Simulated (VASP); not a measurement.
```
CELL_PARAMETERS angstrom
      4.42726     0.00000     0.00000
      0.00000     4.42726     0.00000
      0.00000     0.00000     4.42726
ATOMIC_POSITIONS crystal
  Co 0.85509 0.64491 0.35509
  Co 0.35509 0.85509 0.64491
  Co 0.14491 0.14491 0.14491
  Co 0.64491 0.35509 0.85509
  Si 0.15678 0.34322 0.65678
  Si 0.65678 0.15678 0.34322
  Si 0.84322 0.84322 0.84322
  Si 0.34322 0.65678 0.15678
```

The numbers are results of PBE GGA, VASP's PBE PAW potentials (set 64) (plane waves; VASP 6.6.1), not measurements. Numerical set-up: 480 eV cut-off, 10×10×10 Γ-centred mesh, first-order Methfessel-Paxton smearing of 0.10 eV, potentials Co Si.

Each row applies one change to this cell, which was relaxed at other settings and keeps the small stress of the first row; at a fixed cut-off the stress holds a Pulay part, so it need not integrate to ΔE exactly. Stress is in GPa, positive when the cell is compressed.

| change | ΔE (meV/atom) | σxx | σyy | σzz | largest shear component, with its sign (GPa) | largest force (eV/Å) |
|---|---|---|---|---|---|---|
| none | 0.0 | 0.39 | 0.39 | 0.39 | 0.00 | 0.016 |
| uniaxial strain of +0.5 % along z with the ions relaxed | 0.2 | -0.35 | -0.35 | -1.44 | 0.00 | 0.005 |
| uniaxial strain of -0.5 % along z with the ions relaxed | 0.4 | 1.11 | 1.11 | 2.26 | 0.00 | 0.002 |
| uniaxial strain of +1.0 % along z with the ions relaxed | 0.9 | -1.04 | -1.03 | -3.12 | 0.00 | 0.004 |
| uniaxial strain of -1.0 % along z with the ions relaxed | 1.6 | 1.87 | 1.88 | 4.27 | 0.00 | 0.001 |
| uniaxial strain of +1.5 % along z with the ions relaxed | 2.3 | -1.75 | -1.74 | -4.78 | 0.00 | 0.002 |
| uniaxial strain of -1.5 % along z with the ions relaxed | 3.4 | 2.64 | 2.66 | 6.35 | 0.00 | 0.003 |
| uniaxial strain of +2.0 % along z with the ions relaxed | 4.1 | -2.42 | -2.39 | -6.31 | 0.00 | 0.003 |
| uniaxial strain of -2.0 % along z with the ions relaxed | 5.9 | 3.44 | 3.48 | 8.56 | 0.00 | 0.003 |
| uniaxial strain of +2.5 % along z with the ions relaxed | 6.5 | -3.06 | -3.02 | -7.74 | 0.00 | 0.004 |
| uniaxial strain of -2.5 % along z with the ions relaxed | 9.2 | 4.23 | 4.29 | 10.83 | 0.00 | 0.004 |
| uniaxial strain of +3.0 % along z with the ions relaxed | 9.3 | -3.69 | -3.63 | -9.10 | 0.00 | 0.005 |
| uniaxial strain of -3.0 % along z with the ions relaxed | 13.3 | 5.13 | 5.22 | 13.30 | 0.00 | 0.005 |

Failed runs are left out, and for metals the shear rows, which the mesh's noise covers.

The compound is CoSi in the B20 structure. The run is not spin-polarised, so no magnetic state was tried.
